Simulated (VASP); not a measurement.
# Li5Al3 (R-3m) in VASP: relaxation of cell and atoms with r2SCAN

Aim: the relaxation of cell and atoms of Li5Al3 with r2SCAN.

All numbers are computed with VASP 6.6.1; they aren't measurements. Logs are shortened: lines on timing, memory, paths and dates and some standing lists are left out, and cuts for length are marked.

## 1. The cell of the first run

It takes space group R-3m (No. 166, trigonal). Conventional cell: a = 6.055 Å, b = 6.055 Å, c = 14.831 Å, α = 90.00°, β = 90.00°, γ = 120.00°. Li (site symmetry -3m) has 6 Li at 3.03 Å and 6 Al at 3.03 Å within 4.0 Å. Li (site symmetry 2/m) has 8 Li at 3.03 Å and 4 Al at 3.03 Å within 4.0 Å. Within 4.0 Å of Li (site symmetry -3m) lie 6 Li at 3.03 Å and 6 Al at 3.03 Å. Al (site symmetry 2/m) has 8 Li at 3.03 Å and 4 Al at 3.03 Å within 4.0 Å.

## 2. Relaxation of cell and atoms, r2SCAN

File POSCAR:

```
Li5Al3
1.0
    0.0000000000      4.2812500000      4.2812500000
    4.2812500000      0.0000000000      4.2812500000
    4.2812500000      4.2812500000      0.0000000000
Li Al
5 3
Direct
    0.0000000000      0.0000000000      0.0000000000
    0.0000000000      0.5000000000      0.5000000000
    0.5000000000      0.0000000000      0.5000000000
    0.5000000000      0.5000000000      0.0000000000
    0.5000000000      0.5000000000      0.5000000000
    0.0000000000      0.0000000000      0.5000000000
    0.0000000000      0.5000000000      0.0000000000
    0.5000000000      0.0000000000      0.0000000000
```

File INCAR.step1:

```
PREC = Accurate
ENCUT = 830
ISMEAR = 0
SIGMA = 0.1
LREAL = False
LASPH = True
NELM = 120
GGA = PE
ALGO = Normal
EDIFF = 1E-5
LWAVE = True
LCHARG = False
GGA_COMPAT = False
IBRION = 2
ISIF = 3
EDIFFG = -0.005
NELMIN = 4
NSW = 100
KPAR = 4
```

File INCAR.step2:

```
PREC = Accurate
ENCUT = 830
EDIFF = 1E-7
ISMEAR = 0
SIGMA = 0.1
LREAL = False
LASPH = True
NELM = 120
ALGO = Normal
ISIF = 3
LWAVE = False
LCHARG = False
METAGGA = R2SCAN
LMIXTAU = True
IBRION = 2
NSW = 80
EDIFFG = -0.02
ISTART = 1
GGA_COMPAT = False
NELMIN = 4
KPAR = 4
```

File KPOINTS:

```
regular mesh
0
Gamma
  10 10 10
```

Potentials or basis: VASP PAW PBE potentials, release 64 (Li_sv, Al).

Launch:

```
cat potpaw_PBE.64/Li_sv/POTCAR potpaw_PBE.64/Al/POTCAR > POTCAR
cp INCAR.step1 INCAR
mpirun -np 4 vasp_std > vasp.out
cp INCAR.step2 INCAR
mpirun -np 4 vasp_std > vasp.out
```

OUTCAR:

```text
PREC = Accurate
   ENCUT = 830
   EDIFF = 1E-7
   ISMEAR = 0
   LREAL = False
   LASPH = True
   NELM = 120
   ISIF = 3
   METAGGA = R2SCAN
   IBRION = 2
   NSW = 80
   EDIFFG = -0.02
   ISTART = 1
   NELMIN = 4

 ion  position               nearest neighbor table
   1  0.000  0.000  0.000-
   2  0.000  0.500  0.500-
   3  0.500  0.000  0.500-
   4  0.500  0.500  0.000-
   5  0.500  0.500  0.500-
   6  0.000  0.000  0.500-   7 3.03   8 3.03   7 3.03   8 3.03
   7  0.000  0.500  0.000-   6 3.03   6 3.03   8 3.03   8 3.03
   8  0.500  0.000  0.000-   6 3.03   7 3.03   6 3.03   7 3.03

  LATTYP: Found a face centered cubic cell.
 ALAT       =     8.5625000000

  Lattice vectors:

 A1 = (   0.0000000000,   4.2812500000,   4.2812500000)
 A2 = (   4.2812500000,   0.0000000000,   4.2812500000)
 A3 = (   4.2812500000,   4.2812500000,   0.0000000000)

Analysis of symmetry for initial positions (statically):
=====================================================================
 Subroutine PRICEL returns:
 Original cell was already a primitive cell.

 Routine SETGRP: Setting up the symmetry group for a
 face centered cubic supercell.

 Subroutine GETGRP returns: Found 12 space group operations
 (whereof 12 operations were pure point group operations)
 out of a pool of 48 trial point group operations.

The static configuration has the point symmetry D_3d.

Analysis of symmetry for dynamics (positions and initial velocities):
=====================================================================
 Subroutine PRICEL returns:
 Original cell was already a primitive cell.

 Routine SETGRP: Setting up the symmetry group for a
 face centered cubic supercell.

 Subroutine GETGRP returns: Found 12 space group operations
 (whereof 12 operations were pure point group operations)
 out of a pool of 48 trial point group operations.

The dynamic configuration has the point symmetry D_3d.

 Subroutine INISYM returns: Found 12 space group operations
 (whereof 12 operations are pure point group operations),
 and found     1 'primitive' translations

----------------------------------------------------------------------------------------

                                     Primitive cell

  volume of cell :     156.9429

  direct lattice vectors                    reciprocal lattice vectors
     0.000000000  4.281250000  4.281250000    -0.116788321  0.116788321  0.116788321
     4.281250000  0.000000000  4.281250000     0.116788321 -0.116788321  0.116788321
     4.281250000  4.281250000  0.000000000     0.116788321  0.116788321 -0.116788321

  length of vectors
     6.054601814  6.054601814  6.054601814     0.202283306  0.202283306  0.202283306

  position of ions in fractional coordinates (direct lattice)
     0.000000000  0.000000000  0.000000000
     0.000000000  0.500000000  0.500000000
     0.500000000  0.000000000  0.500000000
     0.500000000  0.500000000  0.000000000
     0.500000000  0.500000000  0.500000000
     0.000000000  0.000000000  0.500000000
     0.000000000  0.500000000  0.000000000
     0.500000000  0.000000000  0.000000000

  ion indices of the primitive-cell ions
   primitive index   ion index
                 1           1
                 2           2
                 3           3
                 4           4
                 5           5
                 6           6
                 7           7
                 8           8

----------------------------------------------------------------------------------------

 KPOINTS: regular mesh

Automatic generation of k-mesh.
 Grid dimensions read from file:
 generate k-points for:   10   10   10

 Generating k-lattice:

  Cartesian coordinates                     Fractional coordinates (reciprocal lattice)
    -0.011678832  0.011678832  0.011678832     0.100000000  0.000000000  0.000000000
     0.011678832 -0.011678832  0.011678832     0.000000000  0.100000000  0.000000000
     0.011678832  0.011678832 -0.011678832     0.000000000  0.000000000  0.100000000

  Length of vectors
     0.020228331  0.020228331  0.020228331

  Shift w.r.t. Gamma in fractional coordinates (k-lattice)
     0.000000000  0.000000000  0.000000000

 Subroutine IBZKPT returns following result:
 ===========================================

 Found    116 irreducible k-points:

 Following reciprocal coordinates:
            Coordinates               Weight
  0.000000  0.000000  0.000000      1.000000
  0.100000  0.000000  0.000000      6.000000
  0.100000  0.100000  0.100000      2.000000
  0.200000  0.000000  0.000000      6.000000
  0.200000  0.200000  0.200000      2.000000
  0.300000  0.000000  0.000000      6.000000
[... 16 lines left out ...]
  0.100000  0.100000 -0.400000      6.000000
  0.500000  0.400000  0.500000      6.000000
 [... further k-points ...]
   k-points           NKPTS =    116   k-points in BZ     NKDIM =    116   number of bands    NBANDS=     17
   number of dos      NEDOS =    301   number of ions     NIONS =      8
   total plane-waves  NPLWV = 216000
   dimension x,y,z NGX =    60 NGY =   60 NGZ =   60
   dimension x,y,z NGXF=   120 NGYF=  120 NGZF=  120
   ions per type =               5   3
   NGX,Y,Z   is equivalent  to a cutoff of  16.47, 16.47, 16.47 a.u.
   NGXF,Y,Z  is equivalent  to a cutoff of  32.95, 32.95, 32.95 a.u.
 SYSTEM =  unknown system
   PREC   = accura    normal or accurate (medium, high low for compatibility)
   ISTART =      1    job   : 0-new  1-cont  2-samecut
   ICHARG =      0    charge: 1-file 2-atom 10-const
   ISPIN  =      1    spin polarized calculation?
   LNONCOLLINEAR =      F non collinear calculations
   LSORBIT =      F    spin-orbit coupling
   LASPH  =      T    aspherical Exc in radial PAW
   ENCUT  =  830.0 eV  61.00 Ry    7.81 a.u.  14.22 14.22 14.22*2*pi/ulx,y,z
   NELM   =    120;   NELMIN=  4; NELMDL=  0     # of ELM steps
   EDIFF  = 0.1E-06   stopping-criterion for ELM
   LREAL  =      F    real-space projection
   EDIFFG = -.2E-01   stopping-criterion for IOM
   NSW    =     80    number of steps for IOM
   IBRION =      2    ionic relax: 0-MD 1-quasi-New 2-CG
   NFREE  =      1    steps in history (QN), initial steepest desc. (CG)
   ISIF   =      3    stress and relaxation
   ISYM   =      2    0-nonsym 1-usesym 2-fastsym
   POTIM  = 0.5000    time-step for ionic-motion
   TEBEG  =    0.0;   TEEND  =   0.0 temperature during run
   PSTRESS=    0.0 pullay stress
   NELECT =      24.0000    total number of electrons
   NUPDOWN=      -1.0000    fix difference up-down
   EMIN   =  10.00;   EMAX   =-10.00  energy-range for DOS
   EFERMI =   0.00;   METHOD = LEGACY
   ISMEAR =     0;   SIGMA  =   0.10  broadening in eV -4-tet -1-fermi 0-gaus
   EFERMI_NEDOS =   21; number of points for ismear=-14 and -15
   IALGO  =     38    algorithm
   IMIX   =      4    mixing-type and parameters
     AMIX     =   0.40;   BMIX     =  1.00
     AMIX_MAG =   1.60;   BMIX_MAG =  1.00
  volume/ion in A,a.u.               =      19.62       132.39
  Fermi-wavevector in a.u.,A,eV,Ry     =   0.875450  1.654361 10.427677  0.766413
  Thomas-Fermi vector in A             =   1.995122
   LORBIT       =      0    0 simple, 1 ext, 2 COOP (PROOUT), +10 PAW based schemes
   METAGGA = R2SCAN    functional components
   LHFCALC =     F    Hartree Fock is set to
   AEXX    =    0.0000 exact exchange contribution
   IVDW    =     0    specifies the selected vdW correction
   LEPSILON=     F    determine dielectric tensor
   LRPA    =     F    only Hartree local field effects (RPA)
 conjugate gradient relaxation of ions
 non-spin polarized calculation
 Gauss-broadening in eV      SIGMA  =   0.10
  energy-cutoff  :      830.00
  volume of cell :      156.94
 maximum number of plane-waves:      8609
 NGX is ok and might be reduce to    60
   NGX = 29   NGY = 29   NGZ = 29

--------------------------------------- Ionic step        1  -------------------------------------------

 number of electron      24.0000006 magnetization

 Free energy of the ion-electron system (eV)
  ---------------------------------------------------
  ext. energy  EPLUGINS =         0.00000000
  ---------------------------------------------------
  free energy    TOTEN  =       -32.40876813 eV

  energy without entropy =      -32.39434569  energy(sigma->0) =      -32.40155691

 E-fermi :   2.7598     XC(G=0):  -8.5868

 val. band max:        2.7427422334   @ k =   0.5000   0.4000   0.1000
 cond. band min:       2.7748897125   @ k =  -0.1000   0.1000   0.0000
 fundamental gap:      0.0321474791
 Fermi energy:         2.7597602130

 k-point     1 :       0.0000    0.0000    0.0000
  band No.  band energies     occupation
      1     -45.4991      2.00000
      2     -45.4877      2.00000
      3     -45.4877      2.00000
      4     -45.4360      2.00000
      5     -45.1466      2.00000
      6      -4.9376      2.00000
[... 9 lines left out ...]
     16       3.6766      0.00000
     17       5.0541      0.00000

 k-point     2 :       0.1000    0.0000    0.0000
  band No.  band energies     occupation
      1     -45.4988      2.00000
      2     -45.4880      2.00000
      3     -45.4877      2.00000
      4     -45.4360      2.00000
      5     -45.1466      2.00000
      6      -4.8863      2.00000
[... 9 lines left out ...]
     16       3.5567      0.00000
     17       5.1902      0.00000
[... 546 lines left out ...]
 POSITION                                       TOTAL-FORCE (eV/Angst)
 -----------------------------------------------------------------------------------
      0.00000      0.00000      0.00000        -0.000000      0.000000     -0.000000
      4.05359      2.04398      2.04398         0.000000      0.000000     -0.000000
      2.04398      4.05359      2.04398        -0.000000     -0.000000     -0.000000
      2.04398      2.04398      4.05359        -0.000000      0.000000      0.000000
      4.07078      4.07078      4.07078         0.000000     -0.000000      0.000000
      2.02679      2.02679      0.01719        -0.000000      0.000000     -0.000000
      2.02679      0.01719      2.02679        -0.000000      0.000000     -0.000000
      0.01719      2.02679      2.02679        -0.000000      0.000000     -0.000000
 -----------------------------------------------------------------------------------
    total drift:                                0.000000      0.000000      0.000000

  FREE ENERGIE OF THE ION-ELECTRON SYSTEM (eV)
  ---------------------------------------------------
  free  energy   TOTEN  =       -32.8758147894 eV

  energy  without entropy=      -32.8615539390  energy(sigma->0) =      -32.86868436

--------------------------------------- Ionic step        4  -------------------------------------------

 number of electron      24.0000008 magnetization

 Free energy of the ion-electron system (eV)
  ---------------------------------------------------
  ext. energy  EPLUGINS =         0.00000000
  ---------------------------------------------------
  free energy    TOTEN  =       -32.87721845 eV

  energy without entropy =      -32.86302525  energy(sigma->0) =      -32.87012185

 E-fermi :   3.8418     XC(G=0):  -9.2269

 val. band max:        3.8337660822   @ k =   0.4000   0.3000   0.4000
 cond. band min:       3.8563379798   @ k =  -0.3000   0.4000   0.1000
 fundamental gap:      0.0225718977
 Fermi energy:         3.8417831342

 k-point     1 :       0.0000    0.0000    0.0000
  band No.  band energies     occupation
      1     -44.0084      2.00000
      2     -43.9835      2.00000
      3     -43.9835      2.00000
      4     -43.8639      2.00000
      5     -43.6064      2.00000
      6      -4.6279      2.00000
[... 9 lines left out ...]
     16       4.7713      0.00000
     17       6.3209      0.00000

 k-point     2 :       0.1000    0.0000    0.0000
  band No.  band energies     occupation
      1     -44.0078      2.00000
      2     -43.9839      2.00000
      3     -43.9834      2.00000
      4     -43.8639      2.00000
      5     -43.6064      2.00000
      6      -4.5703      2.00000
[... 9 lines left out ...]
     16       4.6366      0.00000
     17       6.4677      0.00000
[... 453 lines left out ...]
 VOLUME and BASIS-vectors are now :
 -----------------------------------------------------------------------------
  energy-cutoff  :      830.00
  volume of cell :      129.10
      direct lattice vectors                 reciprocal lattice vectors
     0.037873884  4.030445784  4.030445784    -0.125818210  0.124646910  0.124646910
     4.030445784  0.037873884  4.030445784     0.124646910 -0.125818210  0.124646910
     4.030445784  4.030445784  0.037873884     0.124646910  0.124646910 -0.125818210

 POSITION                                       TOTAL-FORCE (eV/Angst)
 -----------------------------------------------------------------------------------
      0.03787      4.03045      4.03045         0.000000     -0.000000      0.000000
      4.06832      6.06461      6.06461        -0.000000      0.000000      0.000000
      6.06461      4.06832      6.06461        -0.000000      0.000000     -0.000000
      6.06461      6.06461      4.06832         0.000000      0.000000      0.000000
      4.04938      4.04938      4.04938        -0.000000     -0.000000     -0.000000
      2.05310      6.04567      4.04938        -0.000000      0.000000     -0.000000
      2.01522      0.01894      2.01522        -0.000000     -0.000000      0.000000
      0.01894      2.01522      2.01522        -0.000000      0.000000     -0.000000
 -----------------------------------------------------------------------------------
    total drift:                               -0.000000     -0.000000      0.000000

  FREE ENERGIE OF THE ION-ELECTRON SYSTEM (eV)
  ---------------------------------------------------
  free  energy   TOTEN  =       -32.8772184471 eV

  energy  without entropy=      -32.8630252478  energy(sigma->0) =      -32.87012185

 reached required accuracy - stopping structural energy minimisation
```

Run time: 46 min. Hardware: 4 MPI ranks of Intel Xeon 6975P-C (Granite Rapids), shared host; peak memory 1 GiB.

Results:

```yaml
Free_energy: -32.8772 eV
Relaxed_volume: 16.14 Å³/atom
Relaxed_cell: a = 5.700 Å, b = 5.700 Å, c = 5.700 Å, α = 59.38°, β = 59.38°, γ = 59.38°
Space_group_after_relaxing_to_0.1_Å: R-3m (No. 166)
Energy_gained_by_relaxing: 58.6 meV/atom
Ionic_steps: 4
Pressure_after_relaxing: 0.1 GPa
Band_gap_on_the_k_mesh: zero (bands 12 and 13 overlap by 2.14 eV)
```

Stress tensor (GPa, compression positive):
```
 0.14 -0.12 -0.12
-0.12  0.14 -0.12
-0.12 -0.12  0.14
```

Step by step:
| step | energy change (eV) | largest force (eV/Å) | pressure (GPa) | volume (Å³) |
| --- | --- | --- | --- | --- |
| 1 | 0.0000 | 0.0000 | -4.77 | 156.94 |
| 2 | -0.3253 | 0.0000 | -3.12 | 144.04 |
| 3 | -0.4670 | 0.0000 | -0.58 | 131.52 |
| 4 | -0.4685 | 0.0000 | 0.14 | 129.10 |

Final structure:
```
Li Al
1.0
     0.03787    4.03045    4.03045
     4.03045    0.03787    4.03045
     4.03045    4.03045    0.03787
Li Al
5 3
Direct
  0.00000 0.00000 0.00000
  0.00000 0.50000 0.50000
  0.50000 0.00000 0.50000
  0.50000 0.50000 0.00000
  0.50000 0.50000 0.50000
  0.00000 0.00000 0.50000
  0.00000 0.50000 0.00000
  0.50000 0.00000 0.00000
```

Caveat: the volume moved by over 15 % at a fixed basis, so the end points are rough; the PAW data sets were made with another functional, which shifts forces and pressure a little.

The gap in the log of VASP goes by the Fermi energy; the results here count the filled bands.